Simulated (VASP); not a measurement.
Crystal: Cd4TeO3.

```
Cd Te O
1.0
     3.89231    0.00000    0.00000
     0.00000    3.89231    0.00000
     0.00000    0.00000    9.21136
Cd Te O
4 1 3
Cartesian
  0.0000 1.9462 7.7508
  1.9462 0.0000 1.4606
  0.0000 1.9462 1.4606
  1.9462 0.0000 7.7508
  1.9462 1.9462 4.6057
  0.0000 0.0000 6.6839
  0.0000 0.0000 2.5274
  1.9462 1.9462 0.0000
```

The cell was built by a generator and needn't be a form met in nature.

| Item | Value |
| --- | --- |
| Program | VASP 6.6.1 |
| Task | relaxation of cell and atoms |
| Functional | PBE |
| Potentials or basis | VASP PAW PBE potentials, release 64 (Cd, Te, O) |
| Cutoff | 520 eV |
| k mesh | 4 × 4 × 2 |
| Occupations | gaussian, width 0.15 eV |
| Spin | no spin polarisation |

At the start: pressure 12.4 GPa; volume 17.44 Å³/atom.

**Question.** How do energy, volume and symmetry change on relaxing?

**Answer.** Over 22 steps the energy falls by 396.0 meV/atom and the volume is 18.41 Å³/atom (+5.5 %); space group P4/mmm (No. 123, to 0.05 Å).

The path:
```
step  energy change (eV)  largest force (eV/Å)  pressure (GPa)  volume (Å³)
   1              0.0000                0.9713           12.44       139.55
   2             -0.9017                1.4608           -4.95       168.48
   3             -0.9884                1.2371           -2.06       160.79
   4             -1.3723                0.9040           -1.80       159.76
   5             -2.2389                0.8401           -1.56       155.68
   6             -2.3126                0.4079           -2.36       142.78
   7             -2.7460                0.8486           -2.53       151.33
   8             -2.8741                0.4177           -3.13       147.36
   9             -2.7936                0.5063            7.80       134.30
  10             -3.0151                0.1503            1.32       141.42
  11             -3.1333                0.1706            0.55       145.30
  12             -3.1439                0.1778           -0.03       147.39
  13             -3.1444                0.1772           -0.18       147.19
  14             -3.1425                0.1741            0.02       146.25
  15             -3.1446                0.1757           -0.13       146.92
  16             -3.1530                0.1625            0.14       146.63
  17             -3.1610                0.1313            0.77       145.99
  18             -3.1648                0.1146            0.45       146.49
  19             -3.1671                0.0878           -0.20       147.36
  20             -3.1671                0.0941           -0.15       147.27
  21             -3.1672                0.0846           -0.08       147.30
  22             -3.1680                0.0794           -0.14       147.28
```

Final structure:
```yaml
crystal:
  lattice:
    - [4.40880, 0.00000, 0.00000]
    - [0.00000, 4.40880, 0.00000]
    - [0.00000, 0.00000, 7.57696]
  atoms:
    - { symbol: Cd, position: [0.00000, 0.50000, 0.79572] }
    - { symbol: Cd, position: [0.50000, 0.00000, 0.20428] }
    - { symbol: Cd, position: [0.00000, 0.50000, 0.20428] }
    - { symbol: Cd, position: [0.50000, 0.00000, 0.79572] }
    - { symbol: Te, position: [0.50000, 0.50000, 0.50000] }
    - { symbol: O, position: [0.00000, 0.00000, 0.79471] }
    - { symbol: O, position: [0.00000, 0.00000, 0.20529] }
    - { symbol: O, position: [0.50000, 0.50000, 0.00000] }
```

Caveat: the k mesh is coarse (spacing up to 0.40 Å⁻¹), so the values aren't converged; the relaxation stopped at a loose force limit of 0.08 eV/Å, so its end isn't a converged minimum.

Time and hardware: the PBE cell relaxation behind this (8 atoms in its input) took 4.3 min of wall time on one MPI rank of Intel Xeon 6975P-C (Granite Rapids). The command was `mpirun -np 1 vasp_std > vasp.out`. The host was shared with other jobs, which can slow a run.
